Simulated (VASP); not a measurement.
All values below come from PBE GGA with D3 dispersion (zero damping), VASP's PBE PAW potentials (set 64) (plane waves; VASP).

Input for VASP

### KPOINTS
```
Automatic mesh
0
Gamma
9 9 5
0 0 0
```

POSCAR:
```
TiS2
1
    1.7391000000    -3.0122100000     0.0000000000
    1.7391000000     3.0122100000     0.0000000000
    0.0000000000     0.0000000000     5.8140000000
Ti S
1 2
Direct
  0.0000000000   0.0000000000   0.0000000000
  0.3333330000   0.6666670000   0.2500000000
  0.6666670000   0.3333330000   0.7500000000
```

**INCAR**
```
# general
SYSTEM  = TiS2
PREC    = Accurate
ENCUT   = 400
LREAL   = .FALSE.
LASPH   = .TRUE.

# electronic loop
EDIFF   = 1E-6
NELM    = 100
ALGO    = Normal
LMAXMIX = 4

# smearing
ISMEAR  = 1
SIGMA   = 0.1

# functional
GGA     = PE
IVDW    = 11

# ions
ISIF    = 2

# output
LWAVE   = .FALSE.
LCHARG  = .FALSE.
```

POTCAR, in this order: Ti_sv S (PBE.64 set). Program: vasp_std.

Estimate the energy per atom (σ→0), dispersion energy, pressure, band gap (on the k-mesh).

| Item | Value |
|---|---|
| energy per atom (σ→0) | -659.1 kJ/mol-atom |
| dispersion energy | -0.620 eV |
| band gap (on the k-mesh) | none (metal, semimetal or under 0.01 eV) |
| pressure | -6.13 GPa |

**OSZICAR**
```
...
DAV:  10    -0.198733588077E+02    0.16601E-02   -0.43534E-02  2120   0.164E+00    0.442E-01
DAV:  11    -0.198786569058E+02   -0.52981E-02   -0.48366E-02  2352   0.142E+00    0.543E-01
DAV:  12    -0.198735315396E+02    0.51254E-02   -0.35648E-02  2352   0.125E+00    0.527E-02
DAV:  13    -0.198736204409E+02   -0.88901E-04   -0.63285E-04  1848   0.201E-01    0.475E-02
DAV:  14    -0.198735861053E+02    0.34336E-04   -0.16105E-04  2264   0.928E-02    0.117E-02
DAV:  15    -0.198735851886E+02    0.91674E-06   -0.24046E-05  2296   0.278E-02    0.442E-03
DAV:  16    -0.198735854179E+02   -0.22935E-06   -0.63427E-07  1112   0.651E-03
   1 F= -.20493576E+02 E0= -.20493634E+02  d E =0.173018E-03
```

The compound is TiS2 in the 1T layered structure. The cell was not relaxed at this level. The run is one of a series of settings (IVDW = 11 against the base run), some of them coarse on purpose.
